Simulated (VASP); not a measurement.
# CoSi4Ni3 (R3) in VASP: relaxation of cell and atoms with PBE

Aim: the relaxation of cell and atoms of CoSi4Ni3 with PBE.

Everything below comes from runs of VASP 6.6.1. Logs are shortened: lines on timing, memory, paths and dates and some standing lists are left out, and cuts for length are marked.

### 1 The cell of the first run

The structure is trigonal, space group R3 (No. 146). Conventional cell: a = 6.594 Å, b = 6.594 Å, c = 8.077 Å, α = 90.00°, β = 90.00°, γ = 120.00°. Within 3.1 Å of Co (site symmetry 3) lie 7 Si at 2.32 to 2.57 Å and 6 Ni at 2.87 Å. Si (site symmetry 1) has 5 Ni at 2.32 to 2.57 Å and 2 Co at 2.50 to 2.57 Å and 6 Si at 2.86 Å within 3.1 Å. Si (site symmetry 3) has 1 Co at 2.32 Å and 6 Ni at 2.50 to 2.57 Å and 6 Si at 2.86 Å within 3.1 Å. Ni (site symmetry 1) has 7 Si at 2.32 to 2.57 Å and 2 Co at 2.87 Å and 4 Ni at 2.87 Å within 3.1 Å.

### 2 Relaxation of cell and atoms, PBE, collinear spin, ferromagnetic start

The input, INCAR:

```
SYSTEM = CoSi4Ni3
ALGO = Normal
EDIFF = 1E-7
EDIFFG = -0.04
ENCUT = 600
GGA = PE
GGA_COMPAT = .False.
IBRION = 2
ISIF = 3
ISMEAR = 0
ISPIN = 2
LASPH = .True.
LCHARG = .False.
LMAXMIX = 4
LORBIT = 11
LREAL = .False.
LWAVE = .False.
MAGMOM = 3 0 0 0 0 2 2 2
NELM = 200
NELMIN = 4
NSW = 90
PREC = Accurate
SIGMA = 0.1
```

The input, KPOINTS:

```
k-points
0
Gamma
  4 4 4
  0 0 0
```

The input, POSCAR:

```
CoSi4Ni3
1.0
    3.2972410800      1.9036630300      2.6921860700
   -3.2972410800      1.9036630300      2.6921860700
    0.0000000000     -3.8073260600      2.6921860700
Co Si Ni
1 4 3
Direct
    0.8529999900      0.8529999900      0.8529999900
    0.3600999900      0.6399000100      0.8600999900
    0.6399000100      0.8600999900      0.3600999900
    0.1399000100      0.1399000100      0.1399000100
    0.8600999900      0.3600999900      0.6399000100
    0.6470000100      0.3529999900      0.1470000100
    0.3529999900      0.1470000100      0.6470000100
    0.1470000100      0.6470000100      0.3529999900
```

Potentials or basis: VASP PAW PBE potentials, release 64 (Co, Si, Ni).

On the command line:

```sh
$ cat potpaw_PBE.64/Co/POTCAR potpaw_PBE.64/Si/POTCAR potpaw_PBE.64/Ni/POTCAR > POTCAR
$ mpirun -np 1 vasp_std > vasp.out
```

OUTCAR:

```text
SYSTEM = CoSi4Ni3
   EDIFF = 1E-7
   EDIFFG = -0.04
   ENCUT = 600
   GGA = PE
   IBRION = 2
   ISIF = 3
   ISMEAR = 0
   ISPIN = 2
   LASPH = .True.
   LORBIT = 11
   LREAL = .False.
   NELM = 200
   NELMIN = 4
   NSW = 90
   PREC = Accurate

 ion  position               nearest neighbor table
   1  0.853  0.853  0.853-   4 2.32   5 2.50   2 2.50   3 2.50   2 2.57   5 2.57   3 2.57   7 2.87
                             6 2.87   8 2.87   8 2.87   7 2.87   6 2.87
   2  0.360  0.640  0.860-   6 2.32   7 2.50   1 2.50   8 2.50   1 2.57   7 2.57   8 2.57   4 2.86
                             5 2.86   5 2.86   3 2.86   4 2.86   3 2.86
   3  0.640  0.860  0.360-   7 2.32   8 2.50   1 2.50   6 2.50   8 2.57   6 2.57   1 2.57   4 2.86
                             5 2.86   5 2.86   2 2.86   4 2.86   2 2.86
   4  0.140  0.140  0.140-   1 2.32   6 2.50   8 2.50   7 2.50   8 2.57   6 2.57   7 2.57   3 2.86
                             2 2.86   5 2.86   5 2.86   3 2.86   2 2.86
   5  0.860  0.360  0.640-   8 2.32   7 2.50   1 2.50   6 2.50   7 2.57   1 2.57   6 2.57   2 2.86
                             3 2.86   2 2.86   3 2.86   4 2.86   4 2.86
   6  0.647  0.353  0.147-   2 2.32   4 2.50   5 2.50   3 2.50   3 2.57   4 2.57   5 2.57   1 2.87
                             8 2.87   8 2.87   7 2.87   1 2.87   7 2.87
   7  0.353  0.147  0.647-   3 2.32   5 2.50   2 2.50   4 2.50   5 2.57   4 2.57   2 2.57   1 2.87
                             8 2.87   6 2.87   8 2.87   1 2.87   6 2.87
   8  0.147  0.647  0.353-   5 2.32   3 2.50   4 2.50   2 2.50   3 2.57   4 2.57   2 2.57   6 2.87
                             7 2.87   6 2.87   7 2.87   1 2.87   1 2.87

  LATTYP: Found a simple cubic cell.
 ALAT       =     4.6630030567

  Lattice vectors:

 A1 = (   3.2972410800,   1.9036630300,   2.6921860700)
 A2 = (  -3.2972410800,   1.9036630300,   2.6921860700)
 A3 = (   0.0000000000,  -3.8073260600,   2.6921860700)

Analysis of symmetry for initial positions (statically):
=====================================================================
 Subroutine PRICEL returns:
 Original cell was already a primitive cell.

 Routine SETGRP: Setting up the symmetry group for a
 simple cubic supercell.

 Subroutine GETGRP returns: Found  3 space group operations
 (whereof  3 operations were pure point group operations)
 out of a pool of 48 trial point group operations.

The static configuration has the point symmetry C_3 .

Analysis of symmetry for dynamics (positions and initial velocities):
=====================================================================
 Subroutine PRICEL returns:
 Original cell was already a primitive cell.

 Routine SETGRP: Setting up the symmetry group for a
 simple cubic supercell.

 Subroutine GETGRP returns: Found  3 space group operations
 (whereof  3 operations were pure point group operations)
 out of a pool of 48 trial point group operations.

The dynamic configuration has the point symmetry C_3 .

Analysis of structural, dynamic, and magnetic symmetry:
=====================================================================
 Subroutine PRICEL returns:
 Original cell was already a primitive cell.

 Routine SETGRP: Setting up the symmetry group for a
 simple cubic supercell.

 Subroutine GETGRP returns: Found  3 space group operations
 (whereof  3 operations were pure point group operations)
 out of a pool of 48 trial point group operations.

The overall configuration has the point symmetry C_3 .

 Subroutine INISYM returns: Found  3 space group operations
 (whereof  3 operations are pure point group operations),
 and found     1 'primitive' translations

----------------------------------------------------------------------------------------

                                     Primitive cell

  volume of cell :     101.3905

  direct lattice vectors                    reciprocal lattice vectors
     3.297241080  1.903663030  2.692186070     0.151641930  0.087550509  0.123815117
    -3.297241080  1.903663030  2.692186070    -0.151641930  0.087550509  0.123815117
     0.000000000 -3.807326060  2.692186070     0.000000000 -0.175101017  0.123815117

  length of vectors
     4.663003057  4.663003057  4.663003063     0.214454073  0.214454073  0.214454073

  position of ions in fractional coordinates (direct lattice)
     0.852999990  0.852999990  0.852999990
     0.360099990  0.639900010  0.860099990
     0.639900010  0.860099990  0.360099990
     0.139900010  0.139900010  0.139900010
[... 47 lines left out ...]
  0.250000  0.250000  0.000000      6.000000
 -0.250000  0.250000  0.000000      6.000000
  0.500000  0.250000  0.000000      6.000000
 -0.250000  0.500000  0.000000      6.000000
  0.500000  0.500000  0.000000      3.000000
  0.250000  0.250000  0.250000      2.000000
 -0.250000  0.250000  0.250000      6.000000
  0.500000  0.250000  0.250000      6.000000
 -0.250000  0.500000  0.250000      6.000000
  0.500000  0.500000  0.250000      6.000000
  0.500000  0.500000  0.500000      1.000000
   k-points           NKPTS =     14   k-points in BZ     NKDIM =     14   number of bands    NBANDS=     38
   number of dos      NEDOS =    301   number of ions     NIONS =      8
   total plane-waves  NPLWV =  64000
   dimension x,y,z NGX =    40 NGY =   40 NGZ =   40
   dimension x,y,z NGXF=    80 NGYF=   80 NGZF=   80
   ions per type =               1   4   3
   NGX,Y,Z   is equivalent  to a cutoff of  14.26, 14.26, 14.26 a.u.
   NGXF,Y,Z  is equivalent  to a cutoff of  28.52, 28.52, 28.52 a.u.
 SYSTEM =  CoSi4Ni3
   PREC   = accura    normal or accurate (medium, high low for compatibility)
   ISTART =      0    job   : 0-new  1-cont  2-samecut
   ICHARG =      2    charge: 1-file 2-atom 10-const
   ISPIN  =      2    spin polarized calculation?
   LNONCOLLINEAR =      F non collinear calculations
   LSORBIT =      F    spin-orbit coupling
   LASPH  =      T    aspherical Exc in radial PAW
   ENCUT  =  600.0 eV  44.10 Ry    6.64 a.u.   9.31  9.31  9.31*2*pi/ulx,y,z
   NELM   =    200;   NELMIN=  4; NELMDL= -5     # of ELM steps
   EDIFF  = 0.1E-06   stopping-criterion for ELM
   LREAL  =      F    real-space projection
   EDIFFG = -.4E-01   stopping-criterion for IOM
   NSW    =     90    number of steps for IOM
   IBRION =      2    ionic relax: 0-MD 1-quasi-New 2-CG
   NFREE  =      1    steps in history (QN), initial steepest desc. (CG)
   ISIF   =      3    stress and relaxation
   ISYM   =      2    0-nonsym 1-usesym 2-fastsym
   POTIM  = 0.5000    time-step for ionic-motion
   TEBEG  =    0.0;   TEEND  =   0.0 temperature during run
   PSTRESS=    0.0 pullay stress
   NELECT =      55.0000    total number of electrons
   NUPDOWN=      -1.0000    fix difference up-down
   EMIN   =  10.00;   EMAX   =-10.00  energy-range for DOS
   EFERMI =   0.00;   METHOD = LEGACY
   ISMEAR =     0;   SIGMA  =   0.10  broadening in eV -4-tet -1-fermi 0-gaus
   EFERMI_NEDOS =   21; number of points for ismear=-14 and -15
   IALGO  =     38    algorithm
   IMIX   =      4    mixing-type and parameters
     AMIX     =   0.40;   BMIX     =  1.00
     AMIX_MAG =   1.60;   BMIX_MAG =  1.00
  volume/ion in A,a.u.               =      12.67        85.53
  Fermi-wavevector in a.u.,A,eV,Ry     =   1.335150  2.523067 24.254089  1.782625
  Thomas-Fermi vector in A             =   2.463876
   LORBIT       =     11    0 simple, 1 ext, 2 COOP (PROOUT), +10 PAW based schemes
   GGA     = PE    functional components
   LHFCALC =     F    Hartree Fock is set to
   AEXX    =    0.0000 exact exchange contribution
   IVDW    =     0    specifies the selected vdW correction
   LEPSILON=     F    determine dielectric tensor
   LRPA    =     F    only Hartree local field effects (RPA)
 conjugate gradient relaxation of ions
 spin polarized calculation
 Gauss-broadening in eV      SIGMA  =   0.10
  energy-cutoff  :      600.00
  volume of cell :      101.39
 maximum number of plane-waves:      3415
 NGX is ok and might be reduce to    40
   NGX = 19   NGY = 19   NGZ = 19

--------------------------------------- Ionic step        1  -------------------------------------------

 number of electron      55.0000000 magnetization       0.0001360

 Free energy of the ion-electron system (eV)
  ---------------------------------------------------
  ext. energy  EPLUGINS =         0.00000000
  ---------------------------------------------------
  free energy    TOTEN  =       -48.04649151 eV

  energy without entropy =      -48.03462207  energy(sigma->0) =      -48.04055679

------------------------ aborting loop because EDIFF is reached ----------------------------------------

  FORCE on cell =-STRESS in cart. coord.  units (eV):
  Direction    XX          YY          ZZ          XY          YZ          ZX
  --------------------------------------------------------------------------------------
  -------------------------------------------------------------------------------------
  Total       -9.9035713     -9.9035714    -11.1667908      0.0000002      0.0000000     -0.0000000
  in kB     -156.4967472   -156.4967480   -176.4582070      0.0000030      0.0000000     -0.0000000
  external PRESSURE =    -163.1505674 kB  Pullay stress =       0.0000000 kB
[... 295 lines left out ...]
 number of electron      54.9999999 magnetization       0.0000000

 number of electron      54.9999999 magnetization      -0.0000000

 Free energy of the ion-electron system (eV)
  ---------------------------------------------------
  ext. energy  EPLUGINS =         0.00000000
  ---------------------------------------------------
  free energy    TOTEN  =       -48.92989944 eV

  energy without entropy =      -48.92306460  energy(sigma->0) =      -48.92648202

 E-fermi :  12.0020     XC(G=0): -12.6412

 val. band max:       11.8901132754   @ k =  -0.2500   0.5000   0.0000
 cond. band min:      12.0484416393   @ k =  -0.2500   0.5000   0.0000
 fundamental gap:      0.1583283639
 Fermi energy:        12.0019819811

 spin component 1

 k-point     1 :       0.0000    0.0000    0.0000
  band No.  band energies     occupation
      1      -2.1006      1.00000
      2       3.3101      1.00000
      3       3.3101      1.00000
      4       3.3418      1.00000
      5       5.8753      1.00000
      6       5.8753      1.00000
[... 563 lines left out ...]
     37      18.6966      0.00000
     38      18.6966      0.00000
 Fermi energy:        12.0019819811

 spin component 2

 k-point     1 :       0.0000    0.0000    0.0000
  band No.  band energies     occupation
      1      -2.1006      1.00000
      2       3.3101      1.00000
      3       3.3101      1.00000
      4       3.3418      1.00000
      5       5.8753      1.00000
      6       5.8753      1.00000
[... 598 lines left out ...]
  FREE ENERGIE OF THE ION-ELECTRON SYSTEM (eV)
  ---------------------------------------------------
  free  energy   TOTEN  =       -48.9298994399 eV

  energy  without entropy=      -48.9230646000  energy(sigma->0) =      -48.92648202

 reached required accuracy - stopping structural energy minimisation

 total charge

# of ion       s       p       d       tot
------------------------------------------
    1        0.420   0.578   7.561   8.559
    2        0.726   0.859   0.000   1.584
    3        0.726   0.859   0.000   1.584
    4        0.730   0.856   0.000   1.586
    5        0.726   0.859   0.000   1.584
    6        0.459   0.615   8.491   9.566
    7        0.459   0.615   8.491   9.566
    8        0.459   0.615   8.491   9.566
--------------------------------------------------
tot          4.705   5.856  33.035  43.596

 magnetization (x)

# of ion       s       p       d       tot
------------------------------------------
    1        0.000   0.000   0.000   0.000
    2       -0.000  -0.000   0.000  -0.000
    3       -0.000  -0.000   0.000  -0.000
    4       -0.000  -0.000   0.000  -0.000
    5       -0.000  -0.000   0.000  -0.000
    6       -0.000  -0.000  -0.000  -0.000
    7       -0.000  -0.000  -0.000  -0.000
    8       -0.000  -0.000  -0.000  -0.000
--------------------------------------------------
tot         -0.000  -0.000   0.000   0.000
```

Run time: 9.7 min. Hardware: 1 thread of Intel Xeon 6975P-C (Granite Rapids), shared host; peak memory 0.35 GiB.

Results:

* Free energy: -48.9299 eV
* Relaxed volume: 11.28 Å³/atom
* Relaxed cell: a = 4.485 Å, b = 4.485 Å, c = 4.485 Å, α = 90.47°, β = 90.47°, γ = 90.47°
* Space group after relaxing (to 0.05 Å): R3 (No. 146)
* Energy gained by relaxing: 110.4 meV/atom
* Ionic steps: 8
* Pressure after relaxing: 0.0 GPa
* Largest force after relaxing: 0.036 eV/Å
* Net moment: 0.00 μB per cell
* Valence electrons inside the program's atomic spheres: Co 8.56; Si 1.58, 1.59; Ni 9.57

Forces on the atoms (eV/Å):
```
Co   0.000  0.000  0.036
Si  -0.005  0.011  0.004
Si   0.012 -0.001  0.004
Si   0.000  0.000  0.002
Si  -0.007 -0.010  0.004
Ni  -0.027  0.003 -0.017
Ni   0.017  0.022 -0.017
Ni   0.011 -0.025 -0.017
```

Step by step:
| step | energy change (eV) | largest force (eV/Å) | pressure (GPa) | volume (Å³) |
| --- | --- | --- | --- | --- |
| 1 | 0.0000 | 0.9481 | -16.32 | 101.39 |
| 2 | -0.4212 | 0.9283 | 18.31 | 83.61 |
| 3 | -0.7198 | 0.9965 | 1.41 | 89.87 |
| 4 | -0.8527 | 0.4162 | 1.08 | 89.75 |
| 5 | -0.8807 | 0.0550 | 1.21 | 89.66 |
| 6 | -0.8806 | 0.0501 | -1.32 | 90.84 |
| 7 | -0.8830 | 0.0523 | -0.06 | 90.24 |
| 8 | -0.8834 | 0.0363 | -0.02 | 90.24 |

Final structure:
```
CELL_PARAMETERS angstrom
3.18465 1.83866 2.56840
-3.18465 1.83866 2.56840
0.00000 -3.67732 2.56840
ATOMIC_POSITIONS crystal
Co 0.85001 0.85001 0.85001
Si 0.34620 0.65624 0.84739
Si 0.65624 0.84739 0.34620
Si 0.15146 0.15146 0.15146
Si 0.84739 0.34620 0.65624
Ni 0.64851 0.34964 0.15055
Ni 0.34964 0.15055 0.64851
Ni 0.15055 0.64851 0.34964
```

Caveat: the starting moments collapsed, and a magnetic state may lie lower.
